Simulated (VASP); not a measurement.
# Si2MoN4 in VASP: work function with PBE+D3(BJ)

Aim: the work function of Si2MoN4 with PBE+D3(BJ).

Everything below comes from runs of VASP 6.6.1. Logs are shortened: lines on timing, memory, paths and dates and some standing lists are left out, and cuts for length are marked.

## (1) The structure

The cell holds a slab with vacuum, 7 atoms: a = 2.878 Å, b = 2.878 Å, c = 28.599 Å, α = 90.00°, β = 90.00°, γ = 120.00°.

The cell was built by a generator and needn't be a form met in nature.

## (2) Work function, PBE+D3(BJ)

Input file INCAR:

```
ALGO = Normal ; DIPOL = 0.5 0.5 0.500
EDIFF = 1E-6 ; ENCUT = 520
GGA = PE ; IDIPOL = 3
ISIF = 2 ; ISMEAR = 0
IVDW = 12 ; KPAR = 2
LASPH = T ; LCHARG = T
LDIPOL = T ; LREAL = F
LVACPOTAV = T ; LVHAR = T
LWAVE = F ; NELM = 60
PREC = Accurate ; SIGMA = 0.04
```

Input file KPOINTS:

```
k-points
0
Gamma
  15 15 1
```

Input file POSCAR:

```
Si2MoN4                                 
1.0
    2.8778255700      0.0000000000      0.0000000000
   -1.4389128400      2.4922700900      0.0000000000
    0.0000000000      0.0000000000     28.5994853900
  N               Si              Mo            
     4     2     1
Direct
     0.3333330000000032    0.6666669999999968    0.3773902974206479
     0.0000000000000000    0.0000000000000000    0.4562970118675148
     0.0000000000000000    0.0000000000000000    0.5437029881324851
     0.3333330000000032    0.6666669999999968    0.6226097025793522
     0.0000000000000000    0.0000000000000000    0.3954791741225929
     0.0000000000000000    0.0000000000000000    0.6045208258774071
     0.6666659999999993    0.3333340000000007    0.5000000000000000
```

Potentials or basis: VASP PAW PBE potentials, release 64 (N, Si, Mo_sv).

Launch:

```console
$ cat potpaw_PBE.64/N/POTCAR potpaw_PBE.64/Si/POTCAR potpaw_PBE.64/Mo_sv/POTCAR > POTCAR
$ mpirun -np 2 vasp_std > vasp.out
```

OUTCAR:

```text
EDIFF = 1E-6
   ENCUT = 520
   GGA = PE
   ISIF = 2
   ISMEAR = 0
   IVDW = 12
   LASPH = T
   LREAL = F
   NELM = 60
   PREC = Accurate
 IVDW          = 12

 ion  position               nearest neighbor table
   1  0.333  0.667  0.377-   5 1.74   5 1.74   5 1.74
   2  0.000  0.000  0.456-   5 1.74   7 2.08   7 2.08   7 2.08
   3  0.000  0.000  0.544-   6 1.74   7 2.08   7 2.08   7 2.08
   4  0.333  0.667  0.623-   6 1.74   6 1.74   6 1.74
   5  0.000  0.000  0.395-   2 1.74   1 1.74   1 1.74   1 1.74
   6  0.000  0.000  0.605-   3 1.74   4 1.74   4 1.74   4 1.74
   7  0.667  0.333  0.500-   2 2.08   3 2.08   2 2.08   3 2.08   2 2.08   3 2.08

  LATTYP: Found a hexagonal cell.
 ALAT       =     2.8778255700
 C/A-ratio  =     9.9378800745

  Lattice vectors:

 A1 = (   2.8778255700,   0.0000000000,   0.0000000000)
 A2 = (  -1.4389128400,   2.4922700900,   0.0000000000)
 A3 = (   0.0000000000,   0.0000000000,  28.5994853900)

Analysis of symmetry for initial positions (statically):
=====================================================================
 Subroutine PRICEL returns:
 Original cell was already a primitive cell.

 Routine SETGRP: Setting up the symmetry group for a
 hexagonal supercell.

 Subroutine GETGRP returns: Found 12 space group operations
 (whereof 12 operations were pure point group operations)
 out of a pool of 24 trial point group operations.

The static configuration has the point symmetry D_3h.

Analysis of symmetry for dynamics (positions and initial velocities):
=====================================================================
 Subroutine PRICEL returns:
 Original cell was already a primitive cell.

 Routine SETGRP: Setting up the symmetry group for a
 hexagonal supercell.

 Subroutine GETGRP returns: Found 12 space group operations
 (whereof 12 operations were pure point group operations)
 out of a pool of 24 trial point group operations.

The dynamic configuration has the point symmetry D_3h.

 Subroutine INISYM returns: Found 12 space group operations
 (whereof 12 operations are pure point group operations),
 and found     1 'primitive' translations

----------------------------------------------------------------------------------------

                                     Primitive cell

  volume of cell :     205.1246

  direct lattice vectors                    reciprocal lattice vectors
     2.877825570  0.000000000  0.000000000     0.347484577  0.200620318  0.000000000
    -1.438912840  2.492270090  0.000000000     0.000000000  0.401240622  0.000000000
     0.000000000  0.000000000 28.599485390     0.000000000  0.000000000  0.034965664

  length of vectors
     2.877825570  2.877825631 28.599485390     0.401240630  0.401240622  0.034965664

  position of ions in fractional coordinates (direct lattice)
     0.333333000  0.666667000  0.377390297
     0.000000000  0.000000000  0.456297012
     0.000000000  0.000000000  0.543702988
     0.333333000  0.666667000  0.622609703
     0.000000000  0.000000000  0.395479174
     0.000000000  0.000000000  0.604520826
     0.666666000  0.333334000  0.500000000

  ion indices of the primitive-cell ions
   primitive index   ion index
                 1           1
                 2           2
                 3           3
                 4           4
                 5           5
                 6           6
                 7           7

----------------------------------------------------------------------------------------

 KPOINTS: k-points

Automatic generation of k-mesh.
 Grid dimensions read from file:
 generate k-points for:   15   15    1

 Generating k-lattice:

  Cartesian coordinates                     Fractional coordinates (reciprocal lattice)
     0.023165638  0.013374688  0.000000000     0.066666667  0.000000000  0.000000000
     0.000000000  0.026749375  0.000000000     0.000000000  0.066666667  0.000000000
     0.000000000  0.000000000  0.034965664     0.000000000  0.000000000  1.000000000

  Length of vectors
     0.026749375  0.026749375  0.034965664

  Shift w.r.t. Gamma in fractional coordinates (k-lattice)
     0.000000000  0.000000000  0.000000000

 Subroutine IBZKPT returns following result:
 ===========================================

 Found     27 irreducible k-points:

 Following reciprocal coordinates:
            Coordinates               Weight
  0.000000  0.000000  0.000000      1.000000
  0.066667 -0.000000  0.000000      6.000000
  0.133333  0.000000  0.000000      6.000000
  0.200000 -0.000000  0.000000      6.000000
  0.266667  0.000000  0.000000      6.000000
  0.333333 -0.000000  0.000000      6.000000
[... 16 lines left out ...]
  0.333333  0.200000  0.000000     12.000000
  0.400000  0.200000  0.000000      6.000000
 [... further k-points ...]
   k-points           NKPTS =     27   k-points in BZ     NKDIM =     27   number of bands    NBANDS=     25
   number of dos      NEDOS =    301   number of ions     NIONS =      7
   total plane-waves  NPLWV = 124416
   dimension x,y,z NGX =    24 NGY =   24 NGZ =  216
   dimension x,y,z NGXF=    48 NGYF=   48 NGZF=  432
   ions per type =               4   2   1
   NGX,Y,Z   is equivalent  to a cutoff of  13.86, 13.86, 12.56 a.u.
   NGXF,Y,Z  is equivalent  to a cutoff of  27.73, 27.73, 25.11 a.u.
 SYSTEM =  unknown system
   PREC   = accura    normal or accurate (medium, high low for compatibility)
   ISTART =      0    job   : 0-new  1-cont  2-samecut
   ICHARG =      2    charge: 1-file 2-atom 10-const
   ISPIN  =      1    spin polarized calculation?
   LNONCOLLINEAR =      F non collinear calculations
   LSORBIT =      F    spin-orbit coupling
   LASPH  =      T    aspherical Exc in radial PAW
   ENCUT  =  520.0 eV  38.22 Ry    6.18 a.u.   5.35  5.35 53.18*2*pi/ulx,y,z
   NELM   =     60;   NELMIN=  2; NELMDL= -5     # of ELM steps
   EDIFF  = 0.1E-05   stopping-criterion for ELM
   LREAL  =      F    real-space projection
   EDIFFG = 0.1E-04   stopping-criterion for IOM
   NSW    =      0    number of steps for IOM
   IBRION =     -1    ionic relax: 0-MD 1-quasi-New 2-CG
   NFREE  =      0    steps in history (QN), initial steepest desc. (CG)
   ISIF   =      2    stress and relaxation
   ISYM   =      2    0-nonsym 1-usesym 2-fastsym
   POTIM  = 0.5000    time-step for ionic-motion
   TEBEG  =    0.0;   TEEND  =   0.0 temperature during run
   PSTRESS=    0.0 pullay stress
   NELECT =      42.0000    total number of electrons
   NUPDOWN=      -1.0000    fix difference up-down
   EMIN   =  10.00;   EMAX   =-10.00  energy-range for DOS
   EFERMI =   0.00;   METHOD = LEGACY
   ISMEAR =     0;   SIGMA  =   0.04  broadening in eV -4-tet -1-fermi 0-gaus
   EFERMI_NEDOS =   21; number of points for ismear=-14 and -15
   IALGO  =     38    algorithm
   IMIX   =      4    mixing-type and parameters
     AMIX     =   0.40;   BMIX     =  1.00
     AMIX_MAG =   1.60;   BMIX_MAG =  1.00
  volume/ion in A,a.u.               =      29.30       197.75
  Fermi-wavevector in a.u.,A,eV,Ry     =   0.964907  1.823409 12.667636  0.931045
  Thomas-Fermi vector in A             =   2.094578
   LORBIT       =      0    0 simple, 1 ext, 2 COOP (PROOUT), +10 PAW based schemes
   GGA     = PE    functional components
   LHFCALC =     F    Hartree Fock is set to
   AEXX    =    0.0000 exact exchange contribution
   IVDW    =    12    specifies the selected vdW correction
   LEPSILON=     F    determine dielectric tensor
   LRPA    =     F    only Hartree local field effects (RPA)
 non-spin polarized calculation
 Gauss-broadening in eV      SIGMA  =   0.04
  energy-cutoff  :      520.00
  volume of cell :      205.12
 maximum number of plane-waves:      5591
 NGX is ok and might be reduce to    24
   NGX = 11   NGY = 11   NGZ =107

 dipolmoment           0.000000      0.000000      0.000000 electrons x Angstroem

 number of electron      41.9999994 magnetization

 dipolmoment           0.000000      0.000000     -0.000000 electrons x Angstroem

 Free energy of the ion-electron system (eV)
  ---------------------------------------------------
  ext. energy  EPLUGINS =         0.00000000
  ---------------------------------------------------
  free energy    TOTEN  =       -61.69237408 eV

  energy without entropy =      -61.69237408  energy(sigma->0) =      -61.69237408

 E-fermi :  -0.2404     XC(G=0):  -4.4032

 val. band max:       -0.5372794027   @ k =   0.0000   0.0000   0.0000
 cond. band min:       1.4002295457   @ k =   0.3333   0.3333   0.0000
 fundamental gap:      1.9375089484
 Fermi energy:        -0.2404250276

 k-point     1 :       0.0000    0.0000    0.0000
  band No.  band energies     occupation
      1     -61.8335      2.00000
      2     -35.9694      2.00000
      3     -35.5107      2.00000
      4     -35.5107      2.00000
      5     -19.3969      2.00000
      6     -19.2989      2.00000
[... 17 lines left out ...]
     24       2.7219      0.00000
     25       2.7220      0.00000

 k-point     2 :       0.0667   -0.0000    0.0000
  band No.  band energies     occupation
      1     -61.8277      2.00000
      2     -35.9602      2.00000
      3     -35.5563      2.00000
      4     -35.5204      2.00000
      5     -19.3215      2.00000
      6     -19.2269      2.00000
[... 17 lines left out ...]
     24       2.6645      0.00000
     25       2.8456      0.00000

 k-point     3 :       0.1333    0.0000    0.0000
  band No.  band energies     occupation
      1     -61.8115      2.00000
      2     -35.9343      2.00000
      3     -35.6838      2.00000
      4     -35.5478      2.00000
      5     -19.0989      2.00000
      6     -19.0142      2.00000
[... 552 lines left out ...]
 k-point    23 :       0.3333    0.2000    0.0000
  band No.  band energies     occupation
      1     -61.6931      2.00000
      2     -36.3726      2.00000
      3     -35.9277      2.00000
      4     -35.7442      2.00000
      5     -16.6807      2.00000
      6     -16.6650      2.00000
[... 17 lines left out ...]
     24       3.6322      0.00000
     25       4.3743      0.00000

 k-point    24 :       0.4000    0.2000    0.0000
  band No.  band energies     occupation
      1     -61.6883      2.00000
      2     -36.3920      2.00000
      3     -35.9499      2.00000
      4     -35.7364      2.00000
      5     -16.4984      2.00000
      6     -16.4804      2.00000
[... 17 lines left out ...]
     24       3.5925      0.00000
     25       4.2366      0.00000

 [... further k-points ...]

------------------------ aborting loop because EDIFF is reached ----------------------------------------

 Edisp (eV)   -1.86928

 E8    (eV) :    -0.7363

  FORCE on cell =-STRESS in cart. coord.  units (eV):
  Direction    XX          YY          ZZ          XY          YZ          ZX
  --------------------------------------------------------------------------------------
  -------------------------------------------------------------------------------------
  Total       1.77396     1.77396    -0.19138    -0.00000    -0.00000    -0.00000
  in kB      13.85595    13.85595    -1.49485    -0.00000    -0.00000    -0.00000
  external pressure =        8.74 kB  Pullay stress =        0.00 kB

 VOLUME and BASIS-vectors are now :
 -----------------------------------------------------------------------------
  energy-cutoff  :      520.00
  volume of cell :      205.12
      direct lattice vectors                 reciprocal lattice vectors
     2.877825570  0.000000000  0.000000000     0.347484577  0.200620318  0.000000000
    -1.438912840  2.492270090  0.000000000     0.000000000  0.401240622  0.000000000
     0.000000000  0.000000000 28.599485390     0.000000000  0.000000000  0.034965664

 POSITION                                       TOTAL-FORCE (eV/Angst)
 -----------------------------------------------------------------------------------
     -0.00000      1.66151     10.79317         0.000000     -0.000000      0.010092
      0.00000      0.00000     13.04986        -0.000000      0.000000      0.002570
      0.00000      0.00000     15.54963         0.000000      0.000000     -0.002570
     -0.00000      1.66151     17.80632         0.000000     -0.000000     -0.010092
      0.00000      0.00000     11.31050        -0.000000      0.000000      0.006962
      0.00000      0.00000     17.28898        -0.000000      0.000000     -0.006962
      1.43891      0.83076     14.29974         0.000000      0.000000      0.000000
 -----------------------------------------------------------------------------------
    total drift:                                0.006566     -0.003797      0.000000

  FREE ENERGIE OF THE ION-ELECTRON SYSTEM (eV)
  ---------------------------------------------------
  free  energy   TOTEN  =       -63.5616589519 eV

  energy  without entropy=      -63.5616589519  energy(sigma->0) =      -63.56165895

 vacuum level on the upper side and lower side of the slab         4.922         4.922
```

It took 1.9 min on 2 MPI ranks of Intel Xeon Platinum 8488C (Sapphire Rapids), shared host; peak memory 0.42 GiB.

What came out:

* Free energy: -63.5617 eV
* Largest force: 0.010 eV/Å
* Band gap on the k mesh: 1.94 eV, indirect (least direct gap 2.19 eV)
* Dispersion energy per atom: -0.267 eV
* Ionisation potential of the upper face: 5.46 eV

Forces in eV/Å, atoms in the order of the input:
```
N    0.000  0.000  0.010
N    0.000  0.000  0.003
N    0.000  0.000 -0.003
N    0.000  0.000 -0.010
Si   0.000  0.000  0.007
Si   0.000  0.000 -0.007
Mo   0.000  0.000  0.000
```

Levels at points of the mesh, in eV from the valence-band top:
| k point | band 19 | band 20 | band 21 | band 22 | band 23 | band 24 |
| --- | --- | --- | --- | --- | --- | --- |
| (0.00, 0.00, 0.00) | -2.47 | -2.33 | 0.00 | 2.88 | 2.88 | 3.26 |

Expect the measured gap to be larger: semilocal functionals such as PBE lack the derivative discontinuity.
